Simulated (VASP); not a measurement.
# GdN (Fm-3m) in VASP: single point with PBE

Aim: the single point of GdN with PBE.

Everything below comes from runs of VASP 6.6.1. Logs are shortened: lines on timing, memory, paths and dates and some standing lists are left out, and cuts for length are marked.

## (1) The cell of the first run

The structure is cubic, space group Fm-3m (No. 225). The conventional cell has a = 4.980 Å, b = 4.980 Å, c = 4.980 Å, α = 90.00°, β = 90.00°, γ = 90.00°. Gd (site symmetry m-3m) has 6 N at 2.49 Å within 3.3 Å. N (site symmetry m-3m) has 6 Gd at 2.49 Å within 3.3 Å.

## (2) Single point, PBE, collinear spin, ferromagnetic start

INCAR reads:

```
  ALGO = Normal
  EDIFF = 1E-6
  ENCUT = 600
  GGA = PE
  GGA_COMPAT = False
  ISIF = 2
  ISMEAR = -1
  ISPIN = 2
  LASPH = True
  LCHARG = False
  LMAXMIX = 6
  LORBIT = 11
  LREAL = False
  LWAVE = False
  MAGMOM = 7 0
  NBANDS = 22
  NELM = 200
  PREC = Accurate
  SIGMA = 0.05
```

KPOINTS reads:

```
k-points
0
Gamma
  4 4 4
```

POSCAR reads:

```
GdN
1.0
    0.0000000000      2.4900000000      2.4900000000
    2.4900000000      0.0000000000      2.4900000000
    2.4900000000      2.4900000000      0.0000000000
Gd N
1 1
Direct
    0.0000000000      0.0000000000      0.0000000000
    0.5000000000      0.5000000000      0.5000000000
```

Potentials or basis: VASP PAW PBE potentials, release 64 (Gd, N).

Command:

```sh
> cat potpaw_PBE.64/Gd/POTCAR potpaw_PBE.64/N/POTCAR > POTCAR
> mpirun -np 1 vasp_std > vasp.out
```

OUTCAR:

```text
EDIFF = 1E-6
   ENCUT = 600
   GGA = PE
   ISIF = 2
   ISMEAR = -1
   ISPIN = 2
   LASPH = True
   LORBIT = 11
   LREAL = False
   NELM = 200
   PREC = Accurate

 ion  position               nearest neighbor table
   1  0.000  0.000  0.000-   2 2.49   2 2.49   2 2.49   2 2.49   2 2.49   2 2.49
   2  0.500  0.500  0.500-   1 2.49   1 2.49   1 2.49   1 2.49   1 2.49   1 2.49

  LATTYP: Found a face centered cubic cell.
 ALAT       =     4.9800000000

  Lattice vectors:

 A1 = (   0.0000000000,   2.4900000000,   2.4900000000)
 A2 = (   2.4900000000,   0.0000000000,   2.4900000000)
 A3 = (   2.4900000000,   2.4900000000,   0.0000000000)

Analysis of symmetry for initial positions (statically):
=====================================================================
 Subroutine PRICEL returns:
 Original cell was already a primitive cell.

 Routine SETGRP: Setting up the symmetry group for a
 face centered cubic supercell.

 Subroutine GETGRP returns: Found 48 space group operations
 (whereof 48 operations were pure point group operations)
 out of a pool of 48 trial point group operations.

The static configuration has the point symmetry O_h .

Analysis of symmetry for dynamics (positions and initial velocities):
=====================================================================
 Subroutine PRICEL returns:
 Original cell was already a primitive cell.

 Routine SETGRP: Setting up the symmetry group for a
 face centered cubic supercell.

 Subroutine GETGRP returns: Found 48 space group operations
 (whereof 48 operations were pure point group operations)
 out of a pool of 48 trial point group operations.

The dynamic configuration has the point symmetry O_h .

Analysis of structural, dynamic, and magnetic symmetry:
=====================================================================
 Subroutine PRICEL returns:
 Original cell was already a primitive cell.

 Routine SETGRP: Setting up the symmetry group for a
 face centered cubic supercell.

 Subroutine GETGRP returns: Found 48 space group operations
 (whereof 48 operations were pure point group operations)
 out of a pool of 48 trial point group operations.

The overall configuration has the point symmetry O_h .

 Subroutine INISYM returns: Found 48 space group operations
 (whereof 48 operations are pure point group operations),
 and found     1 'primitive' translations

----------------------------------------------------------------------------------------

                                     Primitive cell

  volume of cell :      30.8765

  direct lattice vectors                    reciprocal lattice vectors
     0.000000000  2.490000000  2.490000000    -0.200803213  0.200803213  0.200803213
     2.490000000  0.000000000  2.490000000     0.200803213 -0.200803213  0.200803213
     2.490000000  2.490000000  0.000000000     0.200803213  0.200803213 -0.200803213

  length of vectors
     3.521391770  3.521391770  3.521391770     0.347801367  0.347801367  0.347801367

  position of ions in fractional coordinates (direct lattice)
     0.000000000  0.000000000  0.000000000
     0.500000000  0.500000000  0.500000000

  ion indices of the primitive-cell ions
   primitive index   ion index
                 1           1
                 2           2

----------------------------------------------------------------------------------------

 KPOINTS: k-points

Automatic generation of k-mesh.
 Grid dimensions read from file:
 generate k-points for:    4    4    4

 Generating k-lattice:

  Cartesian coordinates                     Fractional coordinates (reciprocal lattice)
    -0.050200803  0.050200803  0.050200803     0.250000000  0.000000000  0.000000000
     0.050200803 -0.050200803  0.050200803     0.000000000  0.250000000  0.000000000
     0.050200803  0.050200803 -0.050200803     0.000000000  0.000000000  0.250000000

  Length of vectors
     0.086950342  0.086950342  0.086950342

  Shift w.r.t. Gamma in fractional coordinates (k-lattice)
     0.000000000  0.000000000  0.000000000

 Subroutine IBZKPT returns following result:
 ===========================================

 Found      8 irreducible k-points:

 Following reciprocal coordinates:
            Coordinates               Weight
  0.000000  0.000000  0.000000      1.000000
  0.250000  0.000000  0.000000      8.000000
  0.500000  0.000000  0.000000      4.000000
  0.250000  0.250000  0.000000      6.000000
  0.500000  0.250000  0.000000     24.000000
 -0.250000  0.250000  0.000000     12.000000
  0.500000  0.500000  0.000000      3.000000
 -0.250000  0.500000  0.250000      6.000000
   k-points           NKPTS =      8   k-points in BZ     NKDIM =      8   number of bands    NBANDS=     22
   number of dos      NEDOS =    301   number of ions     NIONS =      2
   total plane-waves  NPLWV =  21952
   dimension x,y,z NGX =    28 NGY =   28 NGZ =   28
   dimension x,y,z NGXF=    56 NGYF=   56 NGZF=   56
   ions per type =               1   1
   NGX,Y,Z   is equivalent  to a cutoff of  13.22, 13.22, 13.22 a.u.
   NGXF,Y,Z  is equivalent  to a cutoff of  26.44, 26.44, 26.44 a.u.
 SYSTEM =  unknown system
   PREC   = accura    normal or accurate (medium, high low for compatibility)
   ISTART =      0    job   : 0-new  1-cont  2-samecut
   ICHARG =      2    charge: 1-file 2-atom 10-const
   ISPIN  =      2    spin polarized calculation?
   LNONCOLLINEAR =      F non collinear calculations
   LSORBIT =      F    spin-orbit coupling
   LASPH  =      T    aspherical Exc in radial PAW
   ENCUT  =  600.0 eV  44.10 Ry    6.64 a.u.   7.03  7.03  7.03*2*pi/ulx,y,z
   NELM   =    200;   NELMIN=  2; NELMDL= -5     # of ELM steps
   EDIFF  = 0.1E-05   stopping-criterion for ELM
   LREAL  =      F    real-space projection
[... 7 lines left out ...]
   TEBEG  =    0.0;   TEEND  =   0.0 temperature during run
   PSTRESS=    0.0 pullay stress
   NELECT =      23.0000    total number of electrons
   NUPDOWN=      -1.0000    fix difference up-down
   EMIN   =  10.00;   EMAX   =-10.00  energy-range for DOS
   EFERMI =   0.00;   METHOD = LEGACY
   ISMEAR =    -1;   SIGMA  =   0.05  broadening in eV -4-tet -1-fermi 0-gaus
   EFERMI_NEDOS =   21; number of points for ismear=-14 and -15
   IALGO  =     38    algorithm
   IMIX   =      4    mixing-type and parameters
     AMIX     =   0.40;   BMIX     =  1.00
     AMIX_MAG =   1.60;   BMIX_MAG =  1.00
  volume/ion in A,a.u.               =      15.44       104.18
  Fermi-wavevector in a.u.,A,eV,Ry     =   1.484026  2.804402 29.964551  2.202332
  Thomas-Fermi vector in A             =   2.597614
   LORBIT       =     11    0 simple, 1 ext, 2 COOP (PROOUT), +10 PAW based schemes
   GGA     = PE    functional components
   LHFCALC =     F    Hartree Fock is set to
   AEXX    =    0.0000 exact exchange contribution
   IVDW    =     0    specifies the selected vdW correction
   LEPSILON=     F    determine dielectric tensor
   LRPA    =     F    only Hartree local field effects (RPA)
 spin polarized calculation
  energy-cutoff  :      600.00
  volume of cell :       30.88
 maximum number of plane-waves:      1056
   NGX = 13   NGY = 13   NGZ = 13

 number of electron      23.0000006 magnetization       6.9989805

 Free energy of the ion-electron system (eV)
  ---------------------------------------------------
  ext. energy  EPLUGINS =         0.00000000
  ---------------------------------------------------
  free energy    TOTEN  =       -23.18690690 eV

  energy without entropy =      -23.18620987  energy(sigma->0) =      -23.18655838

 E-fermi :   3.9816     XC(G=0): -11.5939

 val. band max:        3.7645873238   @ k =   0.5000   0.5000   0.0000
 cond. band min:       4.1827131082   @ k =   0.5000   0.5000   0.0000
 fundamental gap:      0.4181257845
 Fermi energy:         3.9816292733

 spin component 1

 k-point     1 :       0.0000    0.0000    0.0000
  band No.  band energies     occupation
      1     -39.8126      1.00000
      2     -16.8077      1.00000
      3     -16.8077      1.00000
      4     -16.8077      1.00000
      5      -9.1105      1.00000
      6       0.3435      1.00000
[... 14 lines left out ...]
     21       8.5723      0.00000
     22      14.5912      0.00000

 k-point     2 :       0.2500    0.0000    0.0000
  band No.  band energies     occupation
      1     -39.7661      1.00000
      2     -17.4363      1.00000
      3     -16.8549      1.00000
      4     -16.8549      1.00000
      5      -8.2203      1.00000
      6       0.1422      1.00000
[... 142 lines left out ...]
 k-point     8 :      -0.2500    0.5000    0.2500
  band No.  band energies     occupation
      1     -39.6888      1.00000
      2     -17.4378      1.00000
      3     -17.4378      1.00000
      4     -17.2391      1.00000
      5      -8.2294      1.00000
      6       0.3334      1.00000
[... 14 lines left out ...]
     21      15.4818      0.00000
     22      17.2210      0.00000
 Fermi energy:         3.9816292733

 spin component 2

 k-point     1 :       0.0000    0.0000    0.0000
  band No.  band energies     occupation
      1     -36.7149      1.00000
      2     -14.5613      1.00000
      3     -14.5613      1.00000
      4     -14.5613      1.00000
      5      -9.1058      1.00000
      6       3.0782      1.00000
[... 14 lines left out ...]
     21       9.5371      0.00000
     22      15.5784      0.00000

 k-point     2 :       0.2500    0.0000    0.0000
  band No.  band energies     occupation
      1     -36.6550      1.00000
      2     -15.4222      1.00000
      3     -14.6143      1.00000
      4     -14.6143      1.00000
      5      -8.0690      1.00000
      6       1.2474      1.00000
[... 142 lines left out ...]
 k-point     8 :      -0.2500    0.5000    0.2500
  band No.  band energies     occupation
      1     -36.5552      1.00000
      2     -15.3403      1.00000
      3     -15.3403      1.00000
      4     -15.1519      1.00000
      5      -8.1950      1.00000
      6       1.4936      1.00000
[... 14 lines left out ...]
     21      16.2866      0.00000
     22      18.2072      0.00000

------------------------ aborting loop because EDIFF is reached ----------------------------------------

  FORCE on cell =-STRESS in cart. coord.  units (eV):
  Direction    XX          YY          ZZ          XY          YZ          ZX
  --------------------------------------------------------------------------------------
  -------------------------------------------------------------------------------------
  Total        0.1179564      0.1179564      0.1179564      0.0000000      0.0000000     -0.0000000
  in kB        6.1207431      6.1207431      6.1207431      0.0000000      0.0000000     -0.0000000
  external PRESSURE =       6.1207431 kB  Pullay stress =       0.0000000 kB

 VOLUME and BASIS-vectors are now :
 -----------------------------------------------------------------------------
  energy-cutoff  :      600.00
  volume of cell :       30.88
      direct lattice vectors                 reciprocal lattice vectors
     0.000000000  2.490000000  2.490000000    -0.200803213  0.200803213  0.200803213
     2.490000000  0.000000000  2.490000000     0.200803213 -0.200803213  0.200803213
     2.490000000  2.490000000  0.000000000     0.200803213  0.200803213 -0.200803213

 POSITION                                       TOTAL-FORCE (eV/Angst)
 -----------------------------------------------------------------------------------
      0.00000      0.00000      0.00000         0.000000     -0.000000      0.000000
      2.49000      2.49000      2.49000         0.000000      0.000000     -0.000000
 -----------------------------------------------------------------------------------
    total drift:                                0.000000      0.000000      0.000000

  FREE ENERGIE OF THE ION-ELECTRON SYSTEM (eV)
  ---------------------------------------------------
  free  energy   TOTEN  =       -23.1869068960 eV

  energy  without entropy=      -23.1862098679  energy(sigma->0) =      -23.18655838

 total charge

# of ion       s       p       d       f       tot
--------------------------------------------------
    1        2.034   5.664   0.532   7.001  15.231
    2        1.246   2.380   0.000   0.000   3.626
--------------------------------------------------
tot          3.279   8.044   0.532   7.001  18.857

 magnetization (x)

# of ion       s       p       d       f       tot
--------------------------------------------------
    1       -0.006  -0.080   0.086   6.801   6.802
    2       -0.008  -0.082   0.000   0.000  -0.089
--------------------------------------------------
tot         -0.013  -0.161   0.086   6.801   6.713
```

It took 51 s on 1 thread of Intel Xeon Platinum 8559C (Emerald Rapids), shared host; peak memory 0.18 GiB.

What came out:

```yaml
Free_energy: -23.1869 eV
Pressure: 0.6 GPa
Band_gap_on_the_k_mesh: zero (filled and empty bands overlap)
Net_moment: 7.00 μB per cell
Site_moments: Gd +6.80; N -0.09 μB
Valence_electrons_inside_the_program's_atomic_spheres: Gd 15.23; N 3.63
```

Levels at points of the mesh, in eV from the Fermi level:
Spin up:
```tsv
k point	band 12	band 13	band 14	band 15	band 16	band 17	band 18	band 19
(0.00, 0.00, 0.00)	-3.23	0.23	0.23	0.23	2.45	2.45	2.45	3.18
(0.50, 0.00, 0.00)	-3.22	-3.22	-2.62	-2.62	5.07	5.84	5.84	6.60
(0.50, 0.50, 0.00)	-3.29	-1.49	-0.53	-0.22	-0.22	6.48	6.53	7.57
```
Spin down:
```csv
k point,band 4,band 5,band 6,band 7,band 8,band 9,band 10,band 11,band 12,band 13
"(0.00, 0.00, 0.00)",-18.54,-13.09,-0.90,-0.90,-0.90,1.67,2.21,2.21,2.21,2.84
"(0.50, 0.00, 0.00)",-18.65,-11.15,-4.13,-2.50,-2.50,1.80,1.91,1.91,2.14,2.14
"(0.50, 0.50, 0.00)",-18.97,-12.81,-1.14,-0.85,-0.85,0.20,1.96,2.02,2.07,2.07
```

Caveat: the k points lie up to 0.55 Å⁻¹ apart; spin-orbit coupling is left out, which moves the levels of the heavy elements; a cell with one magnetic atom can't hold antiferromagnetic order, which such compounds often take; without U or exact exchange the f levels are misplaced, which can shift volumes. The state reached can hang on the start; a lower one may exist.
